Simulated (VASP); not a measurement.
```
CELL_PARAMETERS angstrom
      1.87986    -3.25601     0.00000
      1.87986     3.25601     0.00000
      0.00000     0.00000     6.06087
ATOMIC_POSITIONS crystal
  Pt 0.00000 0.00000 0.00000
  Se 0.33998 0.67332 0.21486
  Se 0.66667 0.33333 0.78514
```

Method: PBE GGA, VASP's PBE PAW potentials (set 64) (plane waves; VASP). Run with 480 eV cut-off, 6×6×4 Γ-centred mesh, Gaussian smearing of 0.050 eV, potentials Pt Se.

Without a dispersion term in the relaxation, distances and binding between the weakly bound layers, chains or molecules are unreliable, and so is what depends on them.

Q: Which forces act on the atoms, in eV/Å?

A: 
| atom | Fx | Fy | Fz |
|---|---|---|---|
| Pt1 | 0.178 | -0.004 | -0.005 |
| Se2 | -0.193 | 0.004 | -0.006 |
| Se3 | 0.015 | 0.000 | 0.011 |

Q: Give the stress tensor in GPa (positive for a compressed cell).

A: 
```
-0.06  -0.29  -0.58
-0.29  -0.07   0.01
-0.58   0.01   0.09
```
The pressure is its mean diagonal, -0.02 GPa.

The compound is PtSe2 in the 1T layered structure. This cell was strained or had an atom moved on purpose.
